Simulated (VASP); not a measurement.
All values below come from LDA (Ceperley-Alder, Perdew-Zunger), VASP's LDA PAW potentials (set 64) (plane waves; VASP).

VASP ran on this input.

KPOINTS:
```
Automatic mesh
0
gamma
4 5 5
```

File POSCAR:
```
Sn
1
    6.5053224041     0.0000000000     0.0000000000
    0.0000000000     4.6151140815     0.0000000000
    0.0000000000     0.0000000000     4.5781931688
Sn
4
Direct
  0.0000000000   0.0000000000   0.0000000000
  0.2500000000   0.0000000000   0.5000000000
  0.5000000000   0.5000000000   0.5000000000
  0.7500000000   0.5000000000   1.0000000000
```

**INCAR**
```
! general
SYSTEM               =  Sn
PREC                 =  Accurate
ENCUT                =  500   ! plane-wave cut-off (eV)
LREAL                =  .FALSE.
LASPH                =  .TRUE.   ! aspherical one-centre terms

! electronic loop
EDIFF                =  1E-6
NELM                 =  100   ! most electronic steps
ALGO                 =  Normal
LMAXMIX              =  4   ! l cut-off of mixed one-centre charges

! smearing
ISMEAR               =  0
SIGMA                =  0.05   ! width (eV)

! ions
IBRION               =  2
NSW                  =  30   ! most ionic steps
ISIF                 =  3
EDIFFG               =  -0.01

! output
LWAVE                =  .FALSE.
LCHARG               =  .FALSE.

! other
LATTICE_CONSTRAINTS  =  .FALSE. .FALSE. .TRUE.
```

POTCAR, in this order: Sn_d (LDA.64 set). Program: vasp_std.

The run wrote:

OUTCAR:
```
 ion  position               nearest neighbor table
   1  0.000  0.000  0.000-   2 2.81   2 2.81   4 2.82   4 2.82
   2  0.250  0.000  0.500-   1 2.81   1 2.81   3 2.82   3 2.82
   3  0.500  0.500  0.500-   4 2.81   4 2.81   2 2.82   2 2.82
   4  0.750  0.500  0.000-   3 2.81   3 2.81   1 2.82   1 2.82
  LATTYP: Found a simple orthorhombic cell.
 ALAT       =     4.5781931688
 B/A-ratio  =     1.0080645161
 C/A-ratio  =     1.4209366368
 Subroutine PRICEL returns following result:
  LATTYP: Found a body centered orthorhombic cell.
 ALAT       =     4.5781931688
 B/A-ratio  =     1.0080645161
 C/A-ratio  =     1.4209366368
 Subroutine GETGRP returns: Found  8 space group operations
The static configuration has the point symmetry C_2v.
 The point group associated with its full space group is D_2h.
The dynamic configuration has the point symmetry C_2v.
 Subroutine INISYM returns: Found  8 space group operations
 Subroutine IBZKPT returns following result:
 Found     27 irreducible k-points:

 Following reciprocal coordinates:
            Coordinates               Weight
  0.000000  0.000000  0.000000      1.000000
  0.250000  0.000000  0.000000      2.000000
  0.500000  0.000000  0.000000      1.000000
  0.000000  0.200000  0.000000      2.000000
  0.250000  0.200000  0.000000      4.000000
  0.500000  0.200000  0.000000      2.000000
  0.000000  0.400000  0.000000      2.000000
  0.250000  0.400000  0.000000      4.000000
  0.500000  0.400000  0.000000      2.000000
  0.000000  0.000000  0.200000      2.000000
  0.250000  0.000000  0.200000      4.000000
  0.500000  0.000000  0.200000      2.000000
  0.000000  0.200000  0.200000      4.000000
  0.250000  0.200000  0.200000      8.000000
  0.500000  0.200000  0.200000      4.000000
  0.000000  0.400000  0.200000      4.000000
  0.250000  0.400000  0.200000      8.000000
  0.500000  0.400000  0.200000      4.000000
  0.000000  0.000000  0.400000      2.000000
  0.250000  0.000000  0.400000      4.000000
  0.500000  0.000000  0.400000      2.000000
  0.000000  0.200000  0.400000      4.000000
  0.250000  0.200000  0.400000      8.000000
  0.500000  0.200000  0.400000      4.000000
  0.000000  0.400000  0.400000      4.000000
  0.250000  0.400000  0.400000      8.000000
  0.500000  0.400000  0.400000      4.000000
   k-points           NKPTS =     27   k-points in BZ     NKDIM =     27   number of bands    NBANDS=     33
   number of dos      NEDOS =    301   number of ions     NIONS =      4
   total plane-waves  NPLWV =  62208
   dimension x,y,z NGX =    48 NGY =   36 NGZ =   36
   dimension x,y,z NGXF=    96 NGYF=   72 NGZF=   72
   ions per type =               4
   PREC   = accura    normal or accurate (medium, high low for compatibility)
   ISTART =      0    job   : 0-new  1-cont  2-samecut
   ICHARG =      2    charge: 1-file 2-atom 10-const
   ISPIN  =      1    spin polarized calculation?
   LNONCOLLINEAR =      F non collinear calculations
   LSORBIT =      F    spin-orbit coupling
   INIWAV =      1    electr: 0-lowe 1-rand  2-diag
   ENCUT  =  500.0 eV  36.75 Ry    6.06 a.u.  11.86  8.41  8.35*2*pi/ulx,y,z
   NELM   =    100;   NELMIN=  2; NELMDL= -5     # of ELM steps
   EDIFF  = 0.1E-05   stopping-criterion for ELM
   LREAL  =      F    real-space projection
   NLSPLINE    = F    spline interpolate recip. space projectors
   LMAXMIX     =    4 max onsite mixed and CHGCAR
   VOSKOWN=      0    Vosko Wilk Nusair interpolation
   EDIFFG = -.1E-01   stopping-criterion for IOM
   NSW    =     30    number of steps for IOM
   NBLOCK =      1;   KBLOCK =     30    inner block; outer block
   IBRION =      2    ionic relax: 0-MD 1-quasi-New 2-CG
...
```

### OSZICAR
```
       N       E                     dE             d eps       ncg     rms          rms(c)
DAV:   1     0.538187539331E+03    0.53819E+03   -0.28513E+04  1790   0.241E+03
DAV:   2     0.529575413205E+02   -0.48523E+03   -0.48152E+03  1782   0.580E+02
DAV:   3    -0.151230393971E+02   -0.68081E+02   -0.67424E+02  2071   0.203E+02
DAV:   4    -0.179851365616E+02   -0.28621E+01   -0.28573E+01  1982   0.477E+01
DAV:   5    -0.180824035035E+02   -0.97267E-01   -0.97230E-01  2764   0.851E+00    0.462E+00
DAV:   6    -0.179119101011E+02    0.17049E+00   -0.90917E-02  2176   0.283E+00    0.266E+00
DAV:   7    -0.178251848634E+02    0.86725E-01   -0.15802E-01  1858   0.275E+00    0.210E-01
DAV:   8    -0.178266232734E+02   -0.14384E-02   -0.12563E-02  2181   0.107E+00    0.900E-02
DAV:   9    -0.178268188651E+02   -0.19559E-03   -0.44969E-04  2467   0.127E-01    0.281E-02
DAV:  10    -0.178268112354E+02    0.76298E-05   -0.57123E-05  2270   0.735E-02    0.882E-03
DAV:  11    -0.178268124702E+02   -0.12348E-05   -0.32593E-06  1575   0.132E-02    0.294E-03
DAV:  12    -0.178268123022E+02    0.16792E-06   -0.52814E-07  1076   0.504E-03
   1 F= -.17826812E+02 E0= -.17826427E+02  d E =-.178268E+02
       N       E                     dE             d eps       ncg     rms          rms(c)
DAV:   1    -0.178270875815E+02   -0.27511E-03   -0.24066E-01  2117   0.301E+00    0.165E-01
DAV:   2    -0.178275900710E+02   -0.50249E-03   -0.10129E-02  2448   0.883E-01    0.798E-02
DAV:   3    -0.178274282863E+02    0.16178E-03   -0.54378E-04  2306   0.241E-01    0.387E-02
DAV:   4    -0.178274016160E+02    0.26670E-04   -0.11309E-04  2225   0.914E-02    0.132E-02
DAV:   5    -0.178274013917E+02    0.22432E-06   -0.18959E-05  1901   0.380E-02    0.481E-03
DAV:   6    -0.178274012815E+02    0.11024E-06   -0.13201E-06  1125   0.101E-02
   2 F= -.17827401E+02 E0= -.17827065E+02  d E =-.588979E-03
       N       E                     dE             d eps       ncg     rms          rms(c)
DAV:   1    -0.178274079590E+02   -0.65673E-05   -0.10713E-02  2118   0.633E-01    0.349E-02
DAV:   2    -0.178274305605E+02   -0.22601E-04   -0.45067E-04  2421   0.186E-01    0.168E-02
DAV:   3    -0.178274234505E+02    0.71100E-05   -0.24310E-05  2259   0.509E-02    0.811E-03
DAV:   4    -0.178274222697E+02    0.11808E-05   -0.47739E-06  1691   0.192E-02    0.268E-03
DAV:   5    -0.178274222582E+02    0.11444E-07   -0.86874E-07   965   0.886E-03
   3 F= -.17827422E+02 E0= -.17827103E+02  d E =-.609956E-03
       N       E                     dE             d eps       ncg     rms          rms(c)
DAV:   1    -0.178301859741E+02   -0.27637E-02   -0.11158E-01  2614   0.310E+00    0.272E-01
DAV:   2    -0.178282810237E+02    0.19050E-02   -0.51890E-03  2119   0.101E+00    0.136E-01
DAV:   3    -0.178276730205E+02    0.60800E-03   -0.22353E-03  2288   0.567E-01    0.299E-02
DAV:   4    -0.178276755185E+02   -0.24980E-05   -0.43153E-04  1934   0.235E-01    0.121E-02
DAV:   5    -0.178276741419E+02    0.13766E-05   -0.22038E-05  2393   0.462E-02    0.731E-03
DAV:   6    -0.178276739788E+02    0.16316E-06   -0.25405E-06  1322   0.184E-02
   4 F= -.17827674E+02 E0= -.17827405E+02  d E =-.251721E-03
       N       E                     dE             d eps       ncg     rms          rms(c)
DAV:   1    -0.178314167781E+02   -0.37426E-02   -0.16049E-01  2603   0.371E+00    0.327E-01
DAV:   2    -0.178286645738E+02    0.27522E-02   -0.74993E-03  2128   0.122E+00    0.163E-01
DAV:   3    -0.178277794937E+02    0.88508E-03   -0.32482E-03  2295   0.682E-01    0.359E-02
DAV:   4    -0.178277836185E+02   -0.41248E-05   -0.63057E-04  1889   0.283E-01    0.144E-02
DAV:   5    -0.178277817804E+02    0.18381E-05   -0.32078E-05  2409   0.553E-02    0.883E-03
DAV:   6    -0.178277815719E+02    0.20847E-06   -0.40680E-06  1707   0.221E-02
   5 F= -.17827782E+02 E0= -.17827572E+02  d E =-.359314E-03
```

File OUTCAR:
```
------------------------ aborting loop because EDIFF is reached ----------------------------------------
  FORCE on cell =-STRESS in cart. coord.  units (eV):
  Direction    XX          YY          ZZ          XY          YZ          ZX
  --------------------------------------------------------------------------------------
  Total       -0.7238863     -0.4108707      0.0102469      0.0000000      0.0000000      0.0000000
  in kB       -8.4607050     -4.8022128      0.1197641      0.0000000      0.0000000      0.0000000
  external PRESSURE =      -4.3810512 kB  Pullay stress =       0.0000000 kB
  volume of cell :      137.08
      direct lattice vectors                 reciprocal lattice vectors
     6.505322404  0.000000000  0.000000000     0.153720283  0.000000000  0.000000000
     0.000000000  4.615114081  0.000000000     0.000000000  0.216679367  0.000000000
     0.000000000  0.000000000  4.565865377     0.000000000  0.000000000  0.219016532
 POSITION                                       TOTAL-FORCE (eV/Angst)
 -----------------------------------------------------------------------------------
      6.49773      0.00000      0.00000         0.005440      0.000000      0.000000
      1.63392      0.00000      2.28293        -0.005440     -0.000000     -0.000000
      3.24507      2.30756      2.28293         0.005440      0.000000      0.000000
      4.88658      2.30756      0.00000        -0.005440      0.000000     -0.000000
 -----------------------------------------------------------------------------------
    total drift:                                0.000000      0.000000     -0.000000
  FREE ENERGIE OF THE ION-ELECTRON SYSTEM (eV)
  ---------------------------------------------------
  free  energy   TOTEN  =       -17.8277815719 eV

  energy  without entropy=      -17.8273623045  energy(sigma->0) =      -17.82757194

 reached required accuracy - stopping structural energy minimisation
```
(Selected blocks of OUTCAR.)

**CONTCAR**
```
Sn
   1.00000000000000
     6.5053224041000002    0.0000000000000000    0.0000000000000000
     0.0000000000000000    4.6151140814999998    0.0000000000000000
     0.0000000000000000    0.0000000000000000    4.5658653770383868
  Sn
     4
Direct
     0.9988335819127384    0.0000000000000000    0.0000000000000000
     0.2511664180872614    0.0000000000000000    0.5000000000000000
     0.4988335819127386    0.5000000000000000    0.5000000000000000
     0.7511664180872616    0.5000000000000000    0.0000000000000000
```

The compound is Sn in the diamond structure, grey tin, stable below 13 °C. This cell models a (110) epitaxial film as strained bulk, without surfaces or vacuum, held at fixed in-plane lengths of 6.505 Å and 4.615 Å, while the third axis relaxes. The 4 × 5 × 5 k-mesh is coarse for a crystal with almost no gap, so the stresses are rough and their anisotropy isn't reliable. The relaxed length of the third axis, which follows from the stress, is rough too, and its small change from the start shouldn't be read as an elastic response. Symmetry was kept, so distortions that lower it aren't found.
